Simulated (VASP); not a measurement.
The cell holds one SiC (wurtzite) (1 0 -1 0) slab, with vacuum along c, ions free to move until forces fall under 0.03 eV/Å, no reconstruction beyond this cell, dipole correction on. Ionisation potential and electron affinity count from the cell's own band edges, surface states included.

```
CSi
1.0
    5.07577     0.00000     0.00000
    0.00000     3.09109     0.00000
    0.00000     0.00000    31.11579
Si C
12 12
Direct
  0.02240   0.00000   0.72133
  0.48929   0.50000   0.70306
  0.00398   0.50000   0.64289
  0.49880   0.00000   0.61496
  0.00170   0.00000   0.55734
  0.50067   0.50000   0.52866
  0.00067   0.50000   0.47134
  0.50170   0.00000   0.44266
  0.99880   0.00000   0.38504
  0.50398   0.50000   0.35711
  0.98929   0.50000   0.29694
  0.52240   0.00000   0.27867
  0.36323   0.00000   0.72667
  0.86339   0.50000   0.70202
  0.37733   0.50000   0.64332
  0.87568   0.00000   0.61500
  0.37698   0.00000   0.55721
  0.87655   0.50000   0.52884
  0.37655   0.50000   0.47116
  0.87698   0.00000   0.44279
  0.37568   0.00000   0.38500
  0.87733   0.50000   0.35668
  0.36339   0.50000   0.29798
  0.86323   0.00000   0.27333
```

Calculation: PBE GGA, VASP's PBE PAW potentials (set 64) (plane waves; VASP 6.6.1). Numerical set-up: 450 eV cut-off, 4×7×1 Γ-centred mesh, Gaussian smearing of 0.050 eV, potentials Si C.

Slab and bulk use different k-meshes, so the surface energy is good to a few per cent at best.

Question: Predict its surface energy, ionisation potential, electron affinity.

Answer: 
| Item | Value |
|---|---|
| surface energy | 2.35 J/m^2 |
| ionisation potential | 5.61 eV |
| electron affinity | 4.01 eV |

The cell is a thin slab with vacuum, built from SiC (wurtzite, the rare 2H polytype): (100) face.
